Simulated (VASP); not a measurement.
VASP input:

INCAR:
```
SYSTEM = CdI2
PREC = Accurate
ENCUT = 400
EDIFF = 1E-6
NELM = 100
ALGO = Normal
LREAL = .FALSE.
LASPH = .TRUE.
ISMEAR = 0
SIGMA = 0.05
GGA = PE
LMAXMIX = 4
LWAVE = .FALSE.
LCHARG = .FALSE.
ISIF = 2
IBRION = 2
NSW = 40
EDIFFG = -0.01
```

**KPOINTS**
```
Automatic mesh
0
Gamma
5 5 3
0 0 0
```

POSCAR:
```
CdI2
1
    2.1200000000    -3.6719480000     0.0000000000
    2.1200000000     3.6719480000     0.0000000000
    0.0000000000     0.0000000000     6.8600000000
Cd I
1 2
Selective dynamics
Direct
  0.0214935115   0.0351102621   0.0000000000 F F F
  0.3333330000   0.6666670000   0.2490000000 F F F
  0.6666670000   0.3333330000   0.7510000000 F F F
```

POTCAR, in this order: Cd I (PBE.64 set). Program: vasp_std.

The run wrote:

**standard output**
```
 POSCAR found type information on POSCAR CdI
 POSCAR found :  2 types and       3 ions
 Reading from existing POTCAR
 Reading from existing POTCAR
 LDA part: xc-table for (Slater+PW92), standard interpolation
 POSCAR, INCAR and KPOINTS ok, starting setup
 WAVECAR not read
 entering main loop
       N       E                     dE             d eps       ncg     rms          rms(c)
DAV:   1     0.142270164394E+03    0.14227E+03   -0.10184E+04  1292   0.106E+03
DAV:   2     0.156938156417E+01   -0.14070E+03   -0.13775E+03  1599   0.257E+02
DAV:   3    -0.568530901065E+01   -0.72547E+01   -0.72440E+01  1554   0.611E+01
DAV:   4    -0.578927976648E+01   -0.10397E+00   -0.10396E+00  2037   0.655E+00
DAV:   5    -0.578969772170E+01   -0.41796E-03   -0.41795E-03  1698   0.395E-01    0.690E+00
DAV:   6    -0.548049158026E+01    0.30921E+00   -0.69881E-01  1373   0.898E+00    0.567E+00
DAV:   7    -0.545594988710E+01    0.24542E-01   -0.25687E-01  1546   0.337E+00    0.210E+00
DAV:   8    -0.545513289561E+01    0.81699E-03   -0.34604E-02  1420   0.224E+00    0.467E-01
DAV:   9    -0.545501148827E+01    0.12141E-03   -0.32007E-03  1631   0.662E-01    0.151E-01
DAV:  10    -0.545503965792E+01   -0.28170E-04   -0.34802E-04  1527   0.200E-01    0.362E-02
DAV:  11    -0.545504904866E+01   -0.93907E-05   -0.26251E-05  1633   0.463E-02    0.159E-02
DAV:  12    -0.545505037301E+01   -0.13244E-05   -0.23201E-06  1436   0.142E-02    0.774E-03
DAV:  13    -0.545505057528E+01   -0.20226E-06   -0.11057E-06  1130   0.830E-03
   1 F= -.54550506E+01 E0= -.54550506E+01  d E =-.545505E+01
 reached required accuracy - stopping structural energy minimisation
```

### OUTCAR
```
------------------------ aborting loop because EDIFF is reached ----------------------------------------
  FORCE on cell =-STRESS in cart. coord.  units (eV):
  Direction    XX          YY          ZZ          XY          YZ          ZX
  --------------------------------------------------------------------------------------
  Total        1.4046175      1.3502754      1.3912039      0.0280370      0.0842352      0.0851777
  in kB       21.0708546     20.2556618     20.8696355      0.4205867      1.2636239      1.2777627
  external PRESSURE =      20.7320507 kB  Pullay stress =       0.0000000 kB
  volume of cell :      106.80
      direct lattice vectors                 reciprocal lattice vectors
     2.120000000 -3.671948000  0.000000000     0.235849057 -0.136167506  0.000000000
     2.120000000  3.671948000  0.000000000     0.235849057  0.136167506  0.000000000
     0.000000000  0.000000000  6.860000000     0.000000000  0.000000000  0.145772595
  FREE ENERGIE OF THE ION-ELECTRON SYSTEM (eV)
  ---------------------------------------------------
  free  energy   TOTEN  =        -5.4550505753 eV

  energy  without entropy=       -5.4550505753  energy(sigma->0) =       -5.45505058

 reached required accuracy - stopping structural energy minimisation
```
(Selected blocks of OUTCAR.)

Question: The run ends quietly. Is anything wrong with it?

Answer: The cause: selective dynamics freezes every atom. The run ends without an error. Against the sound run, the energy per atom (σ→0) goes up by 0.008 eV/atom; the pressure increases by 0.62 GPa. To mend it, correct POSCAR.
POSCAR:
```
CdI2
1
    2.1200000000    -3.6719480000     0.0000000000
    2.1200000000     3.6719480000     0.0000000000
    0.0000000000     0.0000000000     6.8600000000
Cd I
1 2
Direct
  0.0214935115   0.0351102621   0.0000000000
  0.3333330000   0.6666670000   0.2490000000
  0.6666670000   0.3333330000   0.7510000000
```
The mended run (PBE GGA, plane waves, VASP's PBE PAW potentials (set 64)) converges, and its OSZICAR ends with
```
   8 F= -.54785599E+01 E0= -.54785599E+01  d E =-.480452E-04
```

The compound is CdI2 in the 1T layered structure. The cell was not relaxed at this level, atoms are displaced from their ideal sites.
